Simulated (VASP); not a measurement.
# GePbO3 (Pm-3m) in VASP: notebook

GePbO3 is run at these levels: PBEsol; tasks: relaxation of cell and atoms.

Program: VASP 6.6.1. These are calculated values, not measurements. Logs are shortened: lines on timing, memory, paths and dates and some standing lists are left out, and cuts for length are marked.

**1. The cell of the first run**

It takes space group Pm-3m (No. 221, cubic). The conventional cell has a = 3.842 Å, b = 3.842 Å, c = 3.842 Å, α = 90.00°, β = 90.00°, γ = 90.00°. Pb (site symmetry m-3m) has 12 O at 2.72 Å and 8 Ge at 3.33 Å within 3.6 Å. Within 2.5 Å of Ge (site symmetry m-3m) lie 6 O at 1.92 Å. O (site symmetry 4/mmm) has 2 Ge at 1.92 Å within 2.5 Å.

**2. Relaxation of cell and atoms, PBEsol**

Contents of INCAR:

```
  PREC = Accurate
  ENCUT = 600
  EDIFF = 1E-6
  ISMEAR = 1
  SIGMA = 0.02
  LREAL = False
  LASPH = True
  NELM = 100
  ALGO = Normal
  ISIF = 3
  LWAVE = False
  LCHARG = False
  GGA = PS
  IBRION = 2
  NSW = 80
  EDIFFG = -0.03
```

Contents of KPOINTS:

```
regular mesh
0
Gamma
  6 6 6
```

Contents of POSCAR:

```
GePbO3
1.0
    3.8418154697      0.0000000000      0.0000000000
    0.0000000000      3.8418154697      0.0000000000
    0.0000000000      0.0000000000      3.8418154697
Pb Ge O
1 1 3
Direct
    0.0000000000      0.0000000000      0.0000000000
    0.5000000000      0.5000000000      0.5000000000
    0.5000000000      0.5000000000      0.0000000000
    0.0000000000      0.5000000000      0.5000000000
    0.5000000000      0.0000000000      0.5000000000
```

Potentials or basis: VASP PAW PBE potentials, release 64 (Pb_d, Ge_d, O).

The run is started by

```
$ cat potpaw_PBE.64/Pb_d/POTCAR potpaw_PBE.64/Ge_d/POTCAR potpaw_PBE.64/O/POTCAR > POTCAR
$ mpirun -np 1 vasp_std > vasp.out
```

OUTCAR:

```text
PREC = Accurate
   ENCUT = 600
   EDIFF = 1E-6
   ISMEAR = 1
   LREAL = False
   LASPH = True
   NELM = 100
   ISIF = 3
   GGA = PS
   IBRION = 2
   NSW = 80
   EDIFFG = -0.03

 ion  position               nearest neighbor table
   1  0.000  0.000  0.000-   3 2.72   4 2.72   5 2.72   4 2.72   5 2.72   3 2.72   4 2.72   4 2.72
                             3 2.72   5 2.72   5 2.72   3 2.72   2 3.33   2 3.33   2 3.33   2 3.33
   2  0.500  0.500  0.500-   3 1.92   4 1.92   5 1.92   3 1.92   5 1.92   4 1.92   1 3.33   1 3.33
                             1 3.33   1 3.33   1 3.33   1 3.33   1 3.33   1 3.33
   3  0.500  0.500  0.000-   2 1.92   2 1.92   1 2.72   1 2.72   1 2.72   1 2.72
   4  0.000  0.500  0.500-   2 1.92   2 1.92   1 2.72   1 2.72   1 2.72   1 2.72
   5  0.500  0.000  0.500-   2 1.92   2 1.92   1 2.72   1 2.72   1 2.72   1 2.72

  LATTYP: Found a simple cubic cell.
 ALAT       =     3.8418154697

  Lattice vectors:

 A1 = (   3.8418154697,   0.0000000000,   0.0000000000)
 A2 = (   0.0000000000,   3.8418154697,   0.0000000000)
 A3 = (   0.0000000000,   0.0000000000,   3.8418154697)

Analysis of symmetry for initial positions (statically):
=====================================================================
 Subroutine PRICEL returns:
 Original cell was already a primitive cell.

 Routine SETGRP: Setting up the symmetry group for a
 simple cubic supercell.

 Subroutine GETGRP returns: Found 48 space group operations
 (whereof 48 operations were pure point group operations)
 out of a pool of 48 trial point group operations.

The static configuration has the point symmetry O_h .

Analysis of symmetry for dynamics (positions and initial velocities):
=====================================================================
 Subroutine PRICEL returns:
 Original cell was already a primitive cell.

 Routine SETGRP: Setting up the symmetry group for a
 simple cubic supercell.

 Subroutine GETGRP returns: Found 48 space group operations
 (whereof 48 operations were pure point group operations)
 out of a pool of 48 trial point group operations.

The dynamic configuration has the point symmetry O_h .

 Subroutine INISYM returns: Found 48 space group operations
 (whereof 48 operations are pure point group operations),
 and found     1 'primitive' translations

----------------------------------------------------------------------------------------

                                     Primitive cell

  volume of cell :      56.7035

  direct lattice vectors                    reciprocal lattice vectors
     3.841815470  0.000000000  0.000000000     0.260293605  0.000000000  0.000000000
     0.000000000  3.841815470  0.000000000     0.000000000  0.260293605  0.000000000
     0.000000000  0.000000000  3.841815470     0.000000000  0.000000000  0.260293605

  length of vectors
     3.841815470  3.841815470  3.841815470     0.260293605  0.260293605  0.260293605

  position of ions in fractional coordinates (direct lattice)
     0.000000000  0.000000000  0.000000000
     0.500000000  0.500000000  0.500000000
     0.500000000  0.500000000  0.000000000
     0.000000000  0.500000000  0.500000000
     0.500000000  0.000000000  0.500000000

  ion indices of the primitive-cell ions
   primitive index   ion index
                 1           1
                 2           2
                 3           3
                 4           4
                 5           5

----------------------------------------------------------------------------------------

 KPOINTS: regular mesh

Automatic generation of k-mesh.
 Grid dimensions read from file:
 generate k-points for:    6    6    6

 Generating k-lattice:

  Cartesian coordinates                     Fractional coordinates (reciprocal lattice)
     0.043382268  0.000000000  0.000000000     0.166666667  0.000000000  0.000000000
     0.000000000  0.043382268  0.000000000     0.000000000  0.166666667  0.000000000
     0.000000000  0.000000000  0.043382268     0.000000000  0.000000000  0.166666667

  Length of vectors
     0.043382268  0.043382268  0.043382268

  Shift w.r.t. Gamma in fractional coordinates (k-lattice)
     0.000000000  0.000000000  0.000000000

 Subroutine IBZKPT returns following result:
 ===========================================

 Found     20 irreducible k-points:

 Following reciprocal coordinates:
            Coordinates               Weight
  0.000000  0.000000  0.000000      1.000000
  0.166667  0.000000  0.000000      6.000000
  0.333333  0.000000  0.000000      6.000000
  0.500000  0.000000  0.000000      3.000000
  0.166667  0.166667  0.000000     12.000000
  0.333333  0.166667  0.000000     24.000000
[... 12 lines left out ...]
  0.500000  0.500000  0.333333      6.000000
  0.500000  0.500000  0.500000      1.000000
   k-points           NKPTS =     20   k-points in BZ     NKDIM =     20   number of bands    NBANDS=     27
   number of dos      NEDOS =    301   number of ions     NIONS =      5
   total plane-waves  NPLWV =  32768
   dimension x,y,z NGX =    32 NGY =   32 NGZ =   32
   dimension x,y,z NGXF=    64 NGYF=   64 NGZF=   64
   ions per type =               1   1   3
   NGX,Y,Z   is equivalent  to a cutoff of  13.85, 13.85, 13.85 a.u.
   NGXF,Y,Z  is equivalent  to a cutoff of  27.69, 27.69, 27.69 a.u.
 SYSTEM =  unknown system
   PREC   = accura    normal or accurate (medium, high low for compatibility)
   ISTART =      0    job   : 0-new  1-cont  2-samecut
   ICHARG =      2    charge: 1-file 2-atom 10-const
   ISPIN  =      1    spin polarized calculation?
   LNONCOLLINEAR =      F non collinear calculations
   LSORBIT =      F    spin-orbit coupling
   LASPH  =      T    aspherical Exc in radial PAW
   ENCUT  =  600.0 eV  44.10 Ry    6.64 a.u.   7.67  7.67  7.67*2*pi/ulx,y,z
   NELM   =    100;   NELMIN=  2; NELMDL= -5     # of ELM steps
   EDIFF  = 0.1E-05   stopping-criterion for ELM
   LREAL  =      F    real-space projection
   EDIFFG = -.3E-01   stopping-criterion for IOM
   NSW    =     80    number of steps for IOM
   IBRION =      2    ionic relax: 0-MD 1-quasi-New 2-CG
   NFREE  =      1    steps in history (QN), initial steepest desc. (CG)
   ISIF   =      3    stress and relaxation
   ISYM   =      2    0-nonsym 1-usesym 2-fastsym
   POTIM  = 0.5000    time-step for ionic-motion
   TEBEG  =    0.0;   TEEND  =   0.0 temperature during run
   PSTRESS=    0.0 pullay stress
   NELECT =      46.0000    total number of electrons
   NUPDOWN=      -1.0000    fix difference up-down
   EMIN   =  10.00;   EMAX   =-10.00  energy-range for DOS
   EFERMI =   0.00;   METHOD = LEGACY
   ISMEAR =     1;   SIGMA  =   0.02  broadening in eV -4-tet -1-fermi 0-gaus
   EFERMI_NEDOS =   21; number of points for ismear=-14 and -15
   IALGO  =     38    algorithm
   IMIX   =      4    mixing-type and parameters
     AMIX     =   0.40;   BMIX     =  1.00
     AMIX_MAG =   1.60;   BMIX_MAG =  1.00
  volume/ion in A,a.u.               =      11.34        76.53
  Fermi-wavevector in a.u.,A,eV,Ry     =   1.526831  2.885292 31.718073  2.331213
  Thomas-Fermi vector in A             =   2.634810
   LORBIT       =      0    0 simple, 1 ext, 2 COOP (PROOUT), +10 PAW based schemes
   GGA     = PS    functional components
   LHFCALC =     F    Hartree Fock is set to
   AEXX    =    0.0000 exact exchange contribution
   IVDW    =     0    specifies the selected vdW correction
   LEPSILON=     F    determine dielectric tensor
   LRPA    =     F    only Hartree local field effects (RPA)
 conjugate gradient relaxation of ions
 non-spin polarized calculation
 Methfessel and Paxton  Order N= 1 SIGMA  =   0.02
  energy-cutoff  :      600.00
  volume of cell :       56.70
 maximum number of plane-waves:      1924
 NGX is ok and might be reduce to    32
   NGX = 15   NGY = 15   NGZ = 15

 number of electron      46.0000010 magnetization

 Free energy of the ion-electron system (eV)
  ---------------------------------------------------
  ext. energy  EPLUGINS =         0.00000000
  ---------------------------------------------------
  free energy    TOTEN  =       -31.60036260 eV

  energy without entropy =      -31.60029346  energy(sigma->0) =      -31.60033955

 E-fermi :   6.8638     XC(G=0): -12.3562

 val. band max:        6.8597661379   @ k =   0.5000   0.0000   0.0000
 cond. band min:       7.7487655308   @ k =   0.1667   0.0000   0.0000
 fundamental gap:      0.8889993929
 Fermi energy:         6.8637941675

 k-point     1 :       0.0000    0.0000    0.0000
  band No.  band energies     occupation
      1     -17.6844      2.00000
      2     -17.6844      2.00000
      3     -17.4120      2.00000
      4     -17.4120      2.00000
      5     -17.4120      2.00000
      6     -12.9449      2.00000
[... 19 lines left out ...]
     26      15.2015      0.00000
     27      15.2015      0.00000

 k-point     2 :       0.1667    0.0000    0.0000
  band No.  band energies     occupation
      1     -17.6839      2.00000
      2     -17.6624      2.00000
      3     -17.4137      2.00000
      4     -17.4137      2.00000
      5     -17.4119      2.00000
      6     -12.7884      2.00000
[... 19 lines left out ...]
     26      14.7396      0.00000
     27      14.7396      0.00000

 k-point     3 :       0.3333    0.0000    0.0000
  band No.  band energies     occupation
      1     -17.6830      2.00000
      2     -17.6184      2.00000
      3     -17.4170      2.00000
      4     -17.4170      2.00000
      5     -17.4117      2.00000
      6     -12.3507      2.00000
[... 474 lines left out ...]
      1     -17.5660      2.00000
      2     -17.5401      2.00000
      3     -17.4261      2.00000
      4     -17.4241      2.00000
      5     -17.4241      2.00000
      6     -10.9338      2.00000
[... 19 lines left out ...]
     26      13.6326      0.00000
     27      13.9022      0.00000

 k-point    20 :       0.5000    0.5000    0.5000
  band No.  band energies     occupation
      1     -17.5401      2.00000
      2     -17.5401      2.00000
      3     -17.4259      2.00000
      4     -17.4259      2.00000
      5     -17.4259      2.00000
      6     -10.8849      2.00000
[... 19 lines left out ...]
     26      13.6163      0.00000
     27      14.2080      0.00000

------------------------ aborting loop because EDIFF is reached ----------------------------------------

  FORCE on cell =-STRESS in cart. coord.  units (eV):
  Direction    XX          YY          ZZ          XY          YZ          ZX
  --------------------------------------------------------------------------------------
  -------------------------------------------------------------------------------------
  Total       -0.0182537     -0.0182537     -0.0182537     -0.0000000      0.0000000     -0.0000000
  in kB       -0.5157663     -0.5157663     -0.5157663     -0.0000000      0.0000000     -0.0000000
  external PRESSURE =      -0.5157663 kB  Pullay stress =       0.0000000 kB

 VOLUME and BASIS-vectors are now :
 -----------------------------------------------------------------------------
  energy-cutoff  :      600.00
  volume of cell :       56.70
      direct lattice vectors                 reciprocal lattice vectors
     3.841815470  0.000000000  0.000000000     0.260293605  0.000000000  0.000000000
     0.000000000  3.841815470  0.000000000     0.000000000  0.260293605  0.000000000
     0.000000000  0.000000000  3.841815470     0.000000000  0.000000000  0.260293605

 POSITION                                       TOTAL-FORCE (eV/Angst)
 -----------------------------------------------------------------------------------
      0.00000      0.00000      0.00000         0.000000      0.000000      0.000000
      1.92091      1.92091      1.92091         0.000000      0.000000      0.000000
      1.92091      1.92091      0.00000         0.000000      0.000000      0.000000
      0.00000      1.92091      1.92091         0.000000      0.000000      0.000000
      1.92091      0.00000      1.92091         0.000000      0.000000      0.000000
 -----------------------------------------------------------------------------------
    total drift:                                0.000000     -0.000000     -0.000000

  FREE ENERGIE OF THE ION-ELECTRON SYSTEM (eV)
  ---------------------------------------------------
  free  energy   TOTEN  =       -31.6003625996 eV

  energy  without entropy=      -31.6002934590  energy(sigma->0) =      -31.60033955

 reached required accuracy - stopping structural energy minimisation
```

Run time: 28 s. Hardware: 1 thread of Intel Xeon 6975P-C, shared host; peak memory 0.2 GiB.

What came out:

```yaml
Free_energy: -31.6004 eV
Pressure_after_relaxing: -0.1 GPa
Band_gap_on_the_k_mesh: zero (bands 23 and 24 overlap by 0.38 eV)
```

Final structure:
```yaml
crystal:
  lattice:
    - [3.84182, 0.00000, 0.00000]
    - [0.00000, 3.84182, 0.00000]
    - [0.00000, 0.00000, 3.84182]
  atoms:
    - { symbol: Pb, position: [0.00000, 0.00000, 0.00000] }
    - { symbol: Ge, position: [0.50000, 0.50000, 0.50000] }
    - { symbol: O, position: [0.50000, 0.50000, 0.00000] }
    - { symbol: O, position: [0.00000, 0.50000, 0.50000] }
    - { symbol: O, position: [0.50000, 0.00000, 0.50000] }
```

Caveat: the relaxation stopped at its first step, so nothing moved; the PAW data sets were made with another functional, which shifts forces and pressure a little; spin-orbit coupling is left out, which moves the levels of the heavy elements.

**3. Relaxation of cell and atoms, PBEsol**

This run uses another cell than the first one, of 11.77 Å³/atom.

Contents of INCAR:

```
PREC     = Accurate       # precision mode
ENCUT    = 600            # plane-wave cutoff, eV
EDIFF    = 1E-6           # SCF threshold, eV
ISMEAR   = 1              # smearing method
SIGMA    = 0.02           # smearing width, eV
LREAL    = F              # projectors in reciprocal space
LASPH    = T              # aspherical terms in the spheres
NELM     = 100            # most SCF steps
ALGO     = Normal         # electronic algorithm
ISIF     = 3              # what is computed and relaxed
LWAVE    = F              # write WAVECAR
LCHARG   = F              # write CHGCAR
GGA      = PS             # functional
IBRION   = 2              # ionic algorithm
NSW      = 80             # ionic steps
EDIFFG   = -0.03          # ionic threshold
```

Contents of KPOINTS:

```
Automatic mesh
0
Gamma
  6 6 6
```

POSCAR: that of step 2 with these lines changed.

```diff
@@ -2,5 +2,5 @@
 1.0
-    3.8418154697      0.0000000000      0.0000000000
-    0.0000000000      3.8418154697      0.0000000000
-    0.0000000000      0.0000000000      3.8418154697
+    3.8900000000      0.0000000000      0.0000000000
+    0.0000000000      3.8900000000      0.0000000000
+    0.0000000000      0.0000000000      3.8900000000
 Pb Ge O
```

Potentials or basis: VASP PAW PBE potentials, release 64 (Pb_d, Ge_d, O).

The run is started by

```
$ cat potpaw_PBE.64/Pb_d/POTCAR potpaw_PBE.64/Ge_d/POTCAR potpaw_PBE.64/O/POTCAR > POTCAR
$ mpirun -np 1 vasp_std > vasp.out
```

Run time: 62 s. Hardware: 1 thread of Intel Xeon 6975P-C, shared host; peak memory 0.21 GiB.

Results (log left out):

- Free energy: -31.6055 eV
- Relaxed volume: 11.34 Å³/atom
- Relaxed cell: a = 3.841 Å, b = 3.841 Å, c = 3.841 Å, α = 90.00°, β = 90.00°, γ = 90.00°
- Space group after relaxing (to 0.1 Å): Pm-3m (No. 221)
- Energy gained by relaxing: 8.9 meV/atom
- Ionic steps: 3
- Pressure after relaxing: -0.1 GPa
- Band gap on the k mesh: zero (bands 23 and 24 overlap by 0.38 eV)

Step by step:
```csv
step,energy change (eV),largest force (eV/Å),pressure (GPa),volume (Å³)
1,0.0000,0.0000,-6.26,58.86
2,-0.0156,0.0000,5.77,55.03
3,-0.0443,0.0000,-0.11,56.68
```

Final structure:
```
CELL_PARAMETERS angstrom
3.84139 0.00000 0.00000
0.00000 3.84139 0.00000
0.00000 0.00000 3.84139
ATOMIC_POSITIONS crystal
Pb 0.00000 0.00000 0.00000
Ge 0.50000 0.50000 0.50000
O 0.50000 0.50000 0.00000
O 0.00000 0.50000 0.50000
O 0.50000 0.00000 0.50000
```

Levels at points of the mesh, in eV from the Fermi level:
| k point | band 19 | band 20 | band 21 | band 22 | band 23 | band 24 | band 25 | band 26 | band 27 |
| --- | --- | --- | --- | --- | --- | --- | --- | --- | --- |
| (0.00, 0.00, 0.00) | -1.80 | -1.80 | -1.63 | -1.63 | -1.63 | -0.38 | 8.34 | 8.34 | 8.34 |
| (0.50, 0.00, 0.00) | -2.73 | -1.85 | -1.35 | -1.35 | 0.00 | 3.13 | 4.16 | 6.86 | 6.86 |
| (0.50, 0.50, 0.00) | -2.06 | -2.06 | -2.00 | -0.48 | -0.30 | 5.40 | 5.60 | 5.60 | 6.74 |
| (0.50, 0.50, 0.50) | -1.98 | -1.98 | -0.36 | -0.36 | -0.36 | 6.75 | 6.75 | 6.75 | 7.35 |

Caveat: the PAW data sets were made with another functional, which shifts forces and pressure a little; spin-orbit coupling is left out, which moves the levels of the heavy elements.
